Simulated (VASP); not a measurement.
A hop in Si (diamond): Ge into a Si vacancy, in a supercell of 63 atoms. Nudged elastic band with 3 images between relaxed ends, without a climbing image, so the barrier is a lower bound. All values below come from PBE GGA, VASP's PBE PAW potentials (set 64) (plane waves; VASP). Numerical set-up: PREC = Normal, LREAL = Auto, ISYM = 0, 400 eV cut-off, 1×1×1 Γ-centred mesh, Gaussian smearing of 0.050 eV, potentials Si Ge.

The supercell is sampled at Γ alone, which is coarse: total energies, pressure and levels can be off, energies of defects by several tenths of an eV.

First end (POSCAR):

```
GeSi62
1.0
    10.937075    0.000000    0.000000
     0.000000   10.937075    0.000000
     0.000000    0.000000   10.937075
Si Ge
62 1
Direct
     0.499616    0.002192    0.002257
     0.627212    0.127454    0.127686
     0.751427    0.248578    0.999014
     0.872704    0.372752    0.127503
     0.751259    0.998637    0.248844
     0.872505    0.127163    0.373153
     0.000357    0.999541    0.000001
     0.127489    0.124371    0.124617
     0.250812    0.250130    0.998256
     0.377723    0.371194    0.124619
     0.500462    0.499475    0.999806
     0.628892    0.622087    0.124512
     0.749831    0.749223    0.998274
     0.875554    0.872424    0.124697
     0.250719    0.997936    0.250300
     0.377810    0.124187    0.371275
     0.503896    0.254617    0.254772
     0.745576    0.496084    0.254703
     0.875745    0.622266    0.371302
     0.500459    0.999404    0.499809
     0.628909    0.124089    0.622630
     0.745520    0.254367    0.496501
     0.875833    0.371048    0.622586
     0.749909    0.997811    0.749670
     0.875653    0.124269    0.872860
     0.998053    0.500421    0.002141
     0.127063    0.626208    0.125523
     0.251414    0.748717    0.998062
     0.373961    0.872951    0.125548
     0.001105    0.248405    0.248870
     0.124549    0.373782    0.374190
     0.250716    0.494642    0.247588
     0.362279    0.637773    0.357798
     0.505529    0.749093    0.247418
     0.626062    0.875135    0.374255
     0.998050    0.002073    0.500715
     0.127070    0.125419    0.626610
     0.250929    0.247179    0.494829
     0.363093    0.357918    0.637354
     0.642017    0.637212    0.637556
     0.752740    0.749042    0.494953
     0.874714    0.872918    0.626443
     0.251149    0.997675    0.748976
     0.373643    0.125169    0.873192
     0.505448    0.247100    0.749593
     0.626098    0.373913    0.875672
     0.752706    0.494542    0.749386
     0.874521    0.626133    0.873231
     0.002133    0.749399    0.250404
     0.123377    0.876733    0.375871
     0.000385    0.499513    0.499753
     0.127190    0.623926    0.624372
     0.249895    0.749973    0.499869
     0.375945    0.872652    0.624321
     0.002095    0.250169    0.749810
     0.123537    0.375568    0.876976
     0.250208    0.499418    0.750025
     0.376081    0.623982    0.872926
     0.500587    0.750030    0.750234
     0.624471    0.876709    0.877107
     0.002124    0.748730    0.749185
     0.125504    0.874468    0.874913
     0.596718    0.403358    0.403671
```

Last end:

```
GeSi62
1.0
    10.937075    0.000000    0.000000
     0.000000   10.937075    0.000000
     0.000000    0.000000   10.937075
Si Ge
62 1
Direct
     0.501045   -0.002078   -0.001586
     0.624826    0.124761    0.125148
     0.749112    0.250540    1.001854
     0.875575    0.374763    0.124592
     0.749170    1.001749    0.251104
     0.875070    0.124902    0.375327
    -0.000213    1.000216    0.000568
     0.123131    0.125864    0.126193
     0.250558    0.248446    1.002096
     0.372098    0.380282    0.126166
     0.499031    0.500701    1.000011
     0.619643    0.627989    0.125557
     0.751788    0.749423    1.001840
     0.874091    0.877020    0.126321
     0.250831    1.001794    0.248661
     0.372029    0.125706    0.380770
     0.482260    0.236593    0.237238
     0.764601    0.518823    0.235588
     0.874537    0.627918    0.380599
     0.499163    0.999554    0.501131
     0.619727    0.125771    0.628029
     0.763016    0.236862    0.517813
     0.874310    0.380268    0.627979
     0.751436    1.001730    0.749364
     0.873981    0.125798    0.877103
     1.002087    0.498806   -0.001618
     0.123138    0.624416    0.125848
     0.249575    0.750119    1.002417
     0.375486    0.876619    0.125638
    -0.001663    0.250476    0.250998
     0.124723    0.375232    0.375677
     0.249450    0.503699    0.253224
     0.379952    0.619866    0.379393
     0.496271    0.750335    0.253088
     0.624685    0.875117    0.375745
     1.001885   -0.001858    0.499117
     0.123161    0.125144    0.625058
     0.249252    0.252699    0.504335
     0.379787    0.378917    0.620569
     0.620747    0.619961    0.620430
     0.747099    0.750235    0.504142
     0.874547    0.876809    0.624567
     0.249806    1.001690    0.750669
     0.375364    0.125327    0.877229
     0.496243    0.252809    0.751003
     0.624666    0.375450    0.875581
     0.747150    0.503793    0.750671
     0.874753    0.624288    0.877028
    -0.001644    0.749498    0.248848
     0.127677    0.872871    0.374421
     0.000387    0.500743    0.501039
     0.124095    0.626108    0.626258
     0.252756    0.747249    0.502058
     0.373992    0.875699    0.626343
    -0.001740    0.248415    0.749763
     0.127370    0.374236    0.872890
     0.252727    0.501811    0.747516
     0.373974    0.626034    0.876217
     0.498234    0.747359    0.747727
     0.625886    0.872790    0.872806
    -0.002155    0.750295    0.750576
     0.124795    0.874996    0.875452
     0.528692    0.470904    0.471799
```

Q: Predict the energy profile and the barrier.

A: 
```tsv
image	path length (Å)	E − E(first end) (eV)
0	0.00	0.000
1	0.54	0.101
2	1.08	0.305
3	1.61	0.088
4	2.15	-0.002
```
The highest image is number 2 (counting the first end as 0), 1.08 Å along the path. The barrier is 0.30 eV forward and 0.31 eV back; the ends differ by 0.00 eV.

The cell is a supercell with a defect, built from Si (diamond): Ge into a Si vacancy. The run is not spin-polarised, so no state with unpaired spins was tried.
